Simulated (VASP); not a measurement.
VASP runs on Nb (bcc) share one base input (PBE GGA, plane waves, VASP's PBE PAW potentials (set 64)) and change the settings named in each case.

File POSCAR:
```
Nb
1
   -1.6561570000     1.6689980000     1.6272970000
    1.6561570000    -1.6689980000     1.6272970000
    1.6561570000     1.6689980000    -1.6272970000
Nb
1
Direct
  0.0000000000   0.0000000000   0.0000000000
```

**KPOINTS**
```
K-points
0
gamma
  14 14 14
```

**INCAR**
```
SYSTEM = Nb
PREC = Accurate
ENCUT = 400
EDIFF = 1E-6
NELM = 100
ALGO = Normal
LREAL = .FALSE.
LASPH = .TRUE.
ISMEAR = 1
SIGMA = 0.1
GGA = PE
LMAXMIX = 4
LWAVE = .FALSE.
LCHARG = .FALSE.
ISIF = 2
```

POTCAR, in this order: Nb_sv (PBE.64 set). Program: vasp_std.

```csv
change,E(σ→0) (eV/atom),pressure (GPa),−TS (eV)
base run,-10.2058,0.63,-0.0005
GGA = AM,-10.6894,-5.80,-0.0006
GGA = PS,-10.9338,-5.39,-0.0005
IVDW = 12,-10.9423,-6.24,-0.0005
GGA = RE,-9.7947,2.73,-0.0005
"GGA removed, LMIXTAU = .TRUE., METAGGA = SCAN",-33.2330,-1.36,-0.0005
IVDW = 11,-10.7560,-6.05,-0.0005
```
 Energies of different potentials or functionals have different zeros.

Left out are runs that ran out of time, are held back, or changed the cell or the kind of run, fixed moments of cells without a moment, rows past the twelfth, gaps on odd meshes, pressures of charged cells and columns that move by less than the noise.

The compound is Nb in the bcc structure. The cell was not relaxed at this level, it is distorted from the ideal structure.
